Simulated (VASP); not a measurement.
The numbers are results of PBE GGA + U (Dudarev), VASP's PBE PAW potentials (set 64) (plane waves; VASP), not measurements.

Input for VASP

### INCAR
```
ALGO  =  Normal
EDIFF  =  1E-6
ENCUT  =  400
GGA  =  PE
ISIF  =  2
ISMEAR  =  1
ISPIN  =  2
LASPH  =  .True.
LCHARG  =  .False.
LDAU  =  .True.
LDAUJ  =  0 0
LDAUL  =  2 -1
LDAUPRINT  =  1
LDAUTYPE  =  2
LDAUU  =  1.0 0
LMAXMIX  =  6
LORBIT  =  10
LREAL  =  .False.
LWAVE  =  .False.
MAGMOM  =  2.0 0.0
NELM  =  100
PREC  =  Accurate
SIGMA  =  0.1
SYSTEM  =  CoPt
```

### KPOINTS
```
K-points
0
gamma
  12 12 9
```

**POSCAR**
```
CoPt
2.690
  1.0000000000   0.0000000000   0.0000000000
  0.0000000000   1.0000000000   0.0000000000
  0.0000000000   0.0000000000   1.3754646840
Co Pt
1 1
Cartesian
  0.0000000000   0.0000000000   0.0000000000
  0.5000000000   0.5000000000   0.6877323420
```

POTCAR, in this order: Co Pt (PBE.64 set). Program: vasp_std.

Unless said otherwise, spin-orbit coupling is left out, though it shifts the bands of the heavy elements here.

### Question
Predict the energy per atom (σ→0), cell moment, pressure, band gap (on the k-mesh).

### Answer

| Property | Value |
|---|---|
| energy per atom (σ→0) | -6261 meV/atom |
| cell moment | 2.36 μB |
| band gap (on the k-mesh) | none (metal, semimetal or under 0.01 eV) |
| pressure | 2.53 GPa |

File OSZICAR:
```
...
DAV:  15    -0.125216956409E+02   -0.46645E-04   -0.16273E-04 10054   0.170E-01    0.286E-02
DAV:  16    -0.125217245396E+02   -0.28899E-04   -0.40762E-05 10910   0.859E-02    0.223E-02
DAV:  17    -0.125217331568E+02   -0.86171E-05   -0.23690E-05 10162   0.839E-02    0.102E-02
DAV:  18    -0.125217355895E+02   -0.24328E-05   -0.27795E-06  5082   0.233E-02    0.709E-03
DAV:  19    -0.125217376112E+02   -0.20217E-05   -0.47430E-06  5720   0.277E-02    0.473E-03
DAV:  20    -0.125217389200E+02   -0.13088E-05   -0.61636E-06  6764   0.285E-02    0.253E-03
DAV:  21    -0.125217394068E+02   -0.48684E-06   -0.16897E-06  4664   0.136E-02
   1 F= -.12521739E+02 E0= -.12521447E+02  d E =-.876614E-03  mag=     2.3572
```

The compound is CoPt in the L1_0 structure. The cell was not relaxed at this level. The run is one of a series of settings (LDAU = .TRUE., LDAUJ = 0 0, LDAUL = 2 -1, LDAUTYPE = 2, LDAUU = 1.0 0 against the base run), some of them coarse on purpose.
